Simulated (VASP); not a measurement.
A 71-atom supercell of AlN (wurtzite) holds N vacancy in charge state -1. Its atoms are relaxed with PBE for each of two spin states: 0 μB (closed shell, run without spin polarisation) and a total moment held at 2 μB. The energies compared are single HSE06 calculations at these geometries. Method: HSE06 screened hybrid, VASP's PBE PAW potentials (set 64) (plane waves; VASP). Settings: PREC = Normal, LREAL = Auto, ISYM = 0, NELECT = 284.0, EDIFF = 1E-5, 400 eV cut-off, 1×1×1 Γ-centred mesh, Gaussian smearing of 0.050 eV, potentials Al N.

The cell is charged, with a uniform compensating background. The supercell is sampled at Γ alone, which is coarse: total energies, pressure and levels can be off, energies of defects by several tenths of an eV.

Q: Which spin state lies lower in this cell at Γ, and by how much?

A: The state with 0 μB lies lower, by 0.10 eV. So small a difference could change sign with a denser mesh or a larger cell.

The cell is a supercell with a defect, built from AlN (wurtzite). The cell's shape comes from a PBE relaxation.
